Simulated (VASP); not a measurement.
Computed with modified Becke-Johnson potential (mBJ), VASP's PBE PAW potentials (set 64) (plane waves; VASP).

Input for VASP

### KPOINTS_OPT
```
k-points along high-symmetry lines
11
Line-mode
Reciprocal
  0.000000   0.000000   0.000000 ! GAMMA
  0.500000   0.000000   0.000000 ! M

  0.500000   0.000000   0.000000 ! M
  0.333333   0.333333   0.000000 ! K

  0.333333   0.333333   0.000000 ! K
  0.000000   0.000000   0.000000 ! GAMMA

  0.000000   0.000000   0.000000 ! GAMMA
  0.000000   0.000000   0.500000 ! A

  0.000000   0.000000   0.500000 ! A
  0.500000   0.000000   0.500000 ! L

  0.500000   0.000000   0.500000 ! L
  0.333333   0.333333   0.500000 ! H

  0.333333   0.333333   0.500000 ! H
  0.000000   0.000000   0.500000 ! A

  0.500000   0.000000   0.500000 ! L
  0.500000   0.000000   0.000000 ! M

  0.333333   0.333333   0.500000 ! H
  0.333333   0.333333   0.000000 ! K
```

### POSCAR
```
La2O3
1
    1.9340544894    -3.3498804937    -0.0000000000
    1.9340544894     3.3498804937    -0.0000000000
    0.0000000000     0.0000000000     5.7842388233
La O
2 3
Direct
  0.3333330000   0.6666670000   0.2400850380
  0.6666670000   0.3333330000   0.7599149620
  0.0000000000   0.0000000000   0.0000000000
  0.3333330000   0.6666670000   0.6498545557
  0.6666670000   0.3333330000   0.3501454443
```

### INCAR
```
ALGO = Normal
EDIFF = 1E-6
ENCUT = 520
ISIF = 0
ISMEAR = 0
LASPH = .True.
LCHARG = .False.
LMAXMIX = 6
LMIXTAU = .True.
LREAL = .False.
LWAVE = .False.
METAGGA = MBJ
NELM = 200
PREC = Accurate
SIGMA = 0.05
SYSTEM = La2O3
```

File KPOINTS:
```
Automatic mesh
0
Gamma
7 7 4
0 0 0
```

POTCAR, in this order: La O (PBE.64 set). Program: vasp_std. Read from the step before: WAVECAR.

Output of the run:

### OSZICAR
```
...
DAV: 116     0.458095090081E+03   -0.15206E+03   -0.16417E+03  2672   0.815E+02    0.324E+01
DAV: 117     0.733457095545E+03    0.27536E+03   -0.70555E+02  2016   0.382E+02    0.261E+01
DAV: 118     0.742033887139E+03    0.85768E+01   -0.33248E+02  2016   0.264E+02    0.258E+01
DAV: 119    -0.572657812123E+03   -0.13147E+04   -0.86110E+03  2256   0.288E+03    0.517E+01
DAV: 120     0.628176808396E+03    0.12008E+04   -0.54088E+03  2048   0.146E+03    0.383E+01
DAV: 121     0.535135216082E+03   -0.93042E+02   -0.39401E+03  2224   0.136E+03    0.284E+01
DAV: 122     0.796101580730E+03    0.26097E+03   -0.98052E+02  2016   0.450E+02    0.179E+01
DAV: 123     0.716845112365E+03   -0.79256E+02   -0.38661E+02  2680   0.312E+02    0.241E+01
DAV: 124     0.246536830821E+03   -0.47031E+03   -0.14522E+03  2672   0.582E+02    0.358E+01
DAV: 125     0.813304371509E+03    0.56677E+03   -0.10798E+03  1520   0.343E+02    0.156E+01
DAV: 126     0.832856873799E+03    0.19553E+02   -0.32362E+02  1800   0.183E+02    0.707E+00
DAV: 127     0.809814174453E+03   -0.23043E+02   -0.63687E+01  2008   0.138E+02    0.123E+01
DAV: 128     0.817591953610E+03    0.77778E+01   -0.59467E+01  2000   0.115E+02    0.115E+01
DAV: 129     0.733462376354E+03   -0.84130E+02   -0.34880E+02  2448   0.339E+02    0.228E+01
DAV: 130     0.809824642170E+03    0.76362E+02   -0.30622E+02  2008   0.264E+02    0.146E+01
DAV: 131     0.768595654874E+03   -0.41229E+02   -0.13115E+02  2184   0.183E+02    0.204E+01
DAV: 132     0.795716103708E+03    0.27120E+02   -0.18010E+02  2016   0.231E+02    0.171E+01
DAV: 133     0.738410008177E+03   -0.57306E+02   -0.40589E+02  2480   0.354E+02    0.239E+01
DAV: 134     0.809539394330E+03    0.71129E+02   -0.27513E+02  2016   0.211E+02    0.147E+01
DAV: 135     0.821294741997E+03    0.11755E+02   -0.39237E+01  2352   0.821E+01    0.111E+01
DAV: 136     0.725798773443E+03   -0.95496E+02   -0.43355E+02  2640   0.297E+02    0.238E+01
DAV: 137     0.757514675464E+03    0.31716E+02   -0.69616E+02  1784   0.352E+02    0.235E+01
DAV: 138     0.632451989560E+03   -0.12506E+03   -0.79891E+02  2656   0.490E+02    0.309E+01
DAV: 139     0.806758432622E+03    0.17431E+03   -0.46673E+02  1856   0.299E+02    0.162E+01
DAV: 140     0.579664492423E+03   -0.22709E+03   -0.14778E+03  2176   0.652E+02    0.294E+01
DAV: 141     0.706818961378E+03    0.12715E+03   -0.10822E+03  1904   0.559E+02    0.249E+01
DAV: 142     0.766725640666E+03    0.59907E+02   -0.36140E+02  2184   0.292E+02    0.252E+01
DAV: 143     0.731874517337E+03   -0.34851E+02   -0.27817E+02  2104   0.212E+02    0.277E+01
DAV: 144     0.637779894875E+03   -0.94095E+02   -0.83434E+02  2328   0.503E+02    0.307E+01
DAV: 145     0.793111835823E+03    0.15533E+03   -0.59444E+02  2000   0.299E+02    0.200E+01
DAV: 146     0.784164871802E+03   -0.89470E+01   -0.84683E+01  2040   0.141E+02    0.204E+01
DAV: 147     0.550955286509E+03   -0.23321E+03   -0.12194E+03  2528   0.513E+02    0.311E+01
DAV: 148     0.688489256752E+03    0.13753E+03   -0.91109E+02  2120   0.494E+02    0.284E+01
DAV: 149     0.766948326431E+03    0.78459E+02   -0.34997E+02  2072   0.318E+02    0.232E+01
DAV: 150     0.715882290240E+03   -0.51066E+02   -0.12639E+02  2040   0.184E+02    0.284E+01
DAV: 151    -0.680280698930E+04   -0.75187E+04   -0.46848E+04  2288   0.993E+03    0.723E+01
DAV: 152    -0.184767500934E+05   -0.11674E+05   -0.18456E+05  2408   0.305E+04    0.198E+02
DAV: 153    -0.181619016366E+05    0.31485E+03   -0.25081E+05  2016   0.409E+04    0.228E+02
DAV: 154     0.715710877723E+03    0.18878E+05   -0.74785E+03  2376   0.119E+03    0.787E+01
DAV: 155     0.900590104643E+03    0.18488E+03   -0.27918E+03  2008   0.558E+02    0.281E+01
DAV: 156     0.853965209377E+03   -0.46625E+02   -0.65970E+02  2464   0.292E+02    0.135E+01
DAV: 157     0.791511245204E+03   -0.62454E+02   -0.39183E+02  2280   0.325E+02    0.179E+01
DAV: 158     0.788769642690E+03   -0.27416E+01   -0.17659E+02  2600   0.160E+02    0.180E+01
DAV: 159    -0.267866839880E+03   -0.10566E+04   -0.65860E+03  2360   0.179E+03    0.435E+01
DAV: 160     0.767066335897E+03    0.10349E+04   -0.37000E+03  1984   0.909E+02    0.249E+01
DAV: 161     0.778802549119E+03    0.11736E+02   -0.10194E+03  2320   0.583E+02    0.203E+01
DAV: 162     0.821137213766E+03    0.42335E+02   -0.27775E+02  2240   0.243E+02    0.119E+01
DAV: 163    -0.116176960006E+03   -0.93731E+03   -0.65735E+03  2528   0.150E+03    0.377E+01
DAV: 164     0.788533600519E+03    0.90471E+03   -0.22072E+03  1752   0.238E+03    0.235E+01
DAV: 165     0.657848471661E+03   -0.13069E+03   -0.46058E+02  2552   0.445E+02    0.301E+01
DAV: 166    -0.142666516741E+04   -0.20845E+04   -0.10394E+04  2272   0.367E+03    0.436E+01
DAV: 167     0.530132264039E+03    0.19568E+04   -0.43545E+03  1976   0.134E+03    0.323E+01
DAV: 168     0.760466474177E+03    0.23033E+03   -0.68417E+02  2408   0.345E+02    0.247E+01
DAV: 169     0.202332782400E+03   -0.55813E+03   -0.33369E+03  2544   0.130E+03    0.313E+01
DAV: 170    -0.309537178331E+04   -0.32977E+04   -0.44715E+04  2240   0.909E+03    0.992E+01
DAV: 171     0.920303731275E+03    0.40157E+04   -0.42371E+03  1576   0.832E+02    0.391E+01
DAV: 172     0.882903702402E+03   -0.37400E+02   -0.76846E+02  2104   0.287E+02    0.193E+01
DAV: 173    -0.149025237737E+04   -0.23732E+04   -0.18851E+04  2344   0.426E+03    0.438E+01
DAV: 174     0.786120188277E+03    0.22764E+04   -0.26570E+03  2592   0.579E+02    0.264E+01
DAV: 175     0.621658305676E+03   -0.16446E+03   -0.11987E+03  2560   0.581E+02    0.317E+01
DAV: 176     0.835946743385E+03    0.21429E+03   -0.78093E+02  2048   0.321E+02    0.130E+01
DAV: 177     0.817509893616E+03   -0.18437E+02   -0.19071E+02  2024   0.192E+02    0.120E+01
DAV: 178     0.705637738855E+03   -0.11187E+03   -0.44650E+02  2632   0.286E+02    0.242E+01
DAV: 179     0.811423757416E+03    0.10579E+03   -0.19112E+02  2152   0.149E+02    0.132E+01
DAV: 180     0.370948626623E+03   -0.44048E+03   -0.31334E+03  2536   0.831E+02    0.360E+01
DAV: 181     0.813755219365E+03    0.44281E+03   -0.15874E+03  1840   0.430E+02    0.199E+01
DAV: 182     0.342274518496E+03   -0.47148E+03   -0.27631E+03  2688   0.778E+02    0.335E+01
DAV: 183     0.837854283999E+03    0.49558E+03   -0.20031E+03  1776   0.423E+02    0.120E+01
DAV: 184     0.635289269310E+03   -0.20257E+03   -0.10919E+03  2264   0.549E+02    0.281E+01
DAV: 185     0.795327395996E+03    0.16004E+03   -0.43413E+02  2160   0.266E+02    0.171E+01
DAV: 186    -0.168747552034E+04   -0.24828E+04   -0.20461E+04  2152   0.390E+03    0.453E+01
DAV: 187     0.816185655678E+03    0.25037E+04   -0.31176E+03  1728   0.699E+02    0.262E+01
DAV: 188     0.804680161198E+03   -0.11505E+02   -0.89141E+02  2264   0.383E+02    0.170E+01
DAV: 189     0.762118396380E+03   -0.42562E+02   -0.16435E+02  2080   0.226E+02    0.219E+01
DAV: 190     0.821811228433E+03    0.59693E+02   -0.22474E+02  2032   0.205E+02    0.110E+01
DAV: 191     0.674343557573E+03   -0.14747E+03   -0.73380E+02  2232   0.386E+02    0.279E+01
DAV: 192     0.741607453537E+03    0.67264E+02   -0.82171E+02  2048   0.421E+02    0.251E+01
DAV: 193     0.645496263908E+03   -0.96111E+02   -0.11343E+03  2240   0.237E+03    0.286E+01
DAV: 194     0.711474404994E+03    0.65978E+02   -0.44886E+02  2136   0.432E+02    0.272E+01
DAV: 195     0.777454574040E+03    0.65980E+02   -0.22817E+02  2224   0.208E+02    0.213E+01
DAV: 196     0.832284031480E+03    0.54829E+02   -0.18547E+02  2080   0.163E+02    0.779E+00
DAV: 197     0.762222465689E+03   -0.70062E+02   -0.29037E+02  2008   0.307E+02    0.198E+01
DAV: 198     0.309811073348E+02   -0.73124E+03   -0.28533E+03  2496   0.804E+02    0.387E+01
DAV: 199     0.814767858510E+03    0.78379E+03   -0.12526E+03  1568   0.327E+02    0.186E+01
DAV: 200     0.211230535746E+03   -0.60354E+03   -0.31240E+03  2688   0.795E+02
   1 F= 0.21123054E+03 E0= 0.21123054E+03  d E =-.184041E-14
       N       E                     dE             ncg
       N       E                     dE             ncg
       N       E                     dE             ncg
       N       E                     dE             ncg
```

OUTCAR:
```
------------------------ aborting loop EDIFF was not reached (unconverged)  ----------------------------
  volume of cell :       74.95
      direct lattice vectors                 reciprocal lattice vectors
     1.934054489 -3.349880494  0.000000000     0.258524257 -0.149259056  0.000000000
     1.934054489  3.349880494  0.000000000     0.258524257  0.149259056  0.000000000
     0.000000000  0.000000000  5.784238823     0.000000000  0.000000000  0.172883595
 POSITION                                       TOTAL-FORCE (eV/Angst)
 -----------------------------------------------------------------------------------
      1.93405      1.11663      1.38871         0.000000      0.000000     98.372939
      1.93405     -1.11663      4.39553        -0.000000     -0.000000    -98.372939
      0.00000      0.00000      0.00000        -0.000000      0.000000      0.000000
      1.93405      1.11663      3.75891         0.000000      0.000000     -0.677534
      1.93405     -1.11663      2.02532        -0.000000     -0.000000      0.677534
 -----------------------------------------------------------------------------------
    total drift:                                0.000000      0.000000      0.000000
  FREE ENERGIE OF THE ION-ELECTRON SYSTEM (eV)
  ---------------------------------------------------
  free  energy   TOTEN  =       211.2305357457 eV

  energy  without entropy=      211.2305357457  energy(sigma->0) =      211.23053575

     CMBJ =    1.0000

     CMBJA=   -0.0120

     CMBJB=    1.0230

     CMBJE=    0.5000

    CMBJ =    2.0000
```
(Selected blocks of OUTCAR.)

**stdout**
```
...
DAV: 190     0.821811228433E+03    0.59693E+02   -0.22474E+02  2032   0.205E+02    0.110E+01
DAV: 191     0.674343557573E+03   -0.14747E+03   -0.73380E+02  2232   0.386E+02    0.279E+01
DAV: 192     0.741607453537E+03    0.67264E+02   -0.82171E+02  2048   0.421E+02    0.251E+01
DAV: 193     0.645496263908E+03   -0.96111E+02   -0.11343E+03  2240   0.237E+03    0.286E+01
DAV: 194     0.711474404994E+03    0.65978E+02   -0.44886E+02  2136   0.432E+02    0.272E+01
DAV: 195     0.777454574040E+03    0.65980E+02   -0.22817E+02  2224   0.208E+02    0.213E+01
DAV: 196     0.832284031480E+03    0.54829E+02   -0.18547E+02  2080   0.163E+02    0.779E+00
DAV: 197     0.762222465689E+03   -0.70062E+02   -0.29037E+02  2008   0.307E+02    0.198E+01
DAV: 198     0.309811073348E+02   -0.73124E+03   -0.28533E+03  2496   0.804E+02    0.387E+01
DAV: 199     0.814767858510E+03    0.78379E+03   -0.12526E+03  1568   0.327E+02    0.186E+01
DAV: 200     0.211230535746E+03   -0.60354E+03   -0.31240E+03  2688   0.795E+02

 -----------------------------------------------------------------------------
|                                                                             |
|           W    W    AA    RRRRR   N    N  II  N    N   GGGG   !!!           |
|           W    W   A  A   R    R  NN   N  II  NN   N  G    G  !!!           |
|           W    W  A    A  R    R  N N  N  II  N N  N  G       !!!           |
|           W WW W  AAAAAA  RRRRR   N  N N  II  N  N N  G  GGG   !            |
|           WW  WW  A    A  R   R   N   NN  II  N   NN  G    G                |
|           W    W  A    A  R    R  N    N  II  N    N   GGGG   !!!           |
|                                                                             |
|     The electronic self-consistency was not achieved in the given           |
|     number of steps (NELM). The forces and other quantities evaluated       |
|     might not be reliable so examine the results carefully. If you find     |
|     spurious results, we suggest increasing NELM, if you were close to      |
|     convergence or switching to a different ALGO or adjusting the           |
|     density mixing parameters otherwise.                                    |
|                                                                             |
 -----------------------------------------------------------------------------

   1 F= 0.21123054E+03 E0= 0.21123054E+03  d E =-.184041E-14
 Start KPOINTS_OPT (optional k-point list driver)
k-point batch [1-28\99]
       N       E                     dE             ncg
k-point batch [29-56\99]
       N       E                     dE             ncg
k-point batch [57-84\99]
       N       E                     dE             ncg
k-point batch [85-99\99]
       N       E                     dE             ncg
```

The run did not converge; its last values are not results.

mBJ is a potential without an energy functional, so only the levels of a converged run would count; here not even these do.

The compound is La2O3 in the a-type structure. This cell is one point of a volume scan, at 0.94 of the reference volume.
